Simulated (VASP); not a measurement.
Given:

```yaml
crystal:
  lattice:
    - [0.00000, 2.26092, 2.26092]
    - [2.26092, 0.00000, 2.26092]
    - [2.26092, 2.26092, 0.00000]
  atoms:
    - { symbol: Nb, position: [0.00000, 0.00000, 0.00000] }
    - { symbol: C, position: [0.50000, 0.50000, 0.50000] }
```

These are vdW-DF2, VASP's PBE PAW potentials (set 64) (plane waves; VASP 6.6.1) values and carry that method's errors. Settings: 520 eV cut-off, 14×14×14 Γ-centred mesh, first-order Methfessel-Paxton smearing of 0.10 eV, potentials Nb_sv C.

Problem. Give the stress tensor in GPa (positive for a compressed cell).

Solution. 
```
8.43  0.00  0.00
0.00  8.43  0.00
0.00  0.00  8.43
```
The pressure is its mean diagonal, 8.43 GPa.

The compound is NbC in the rock salt structure. This cell is one point of a volume scan, at 0.97 of the reference volume. The electron count is odd and the run is not spin-polarised, which forces a metal.
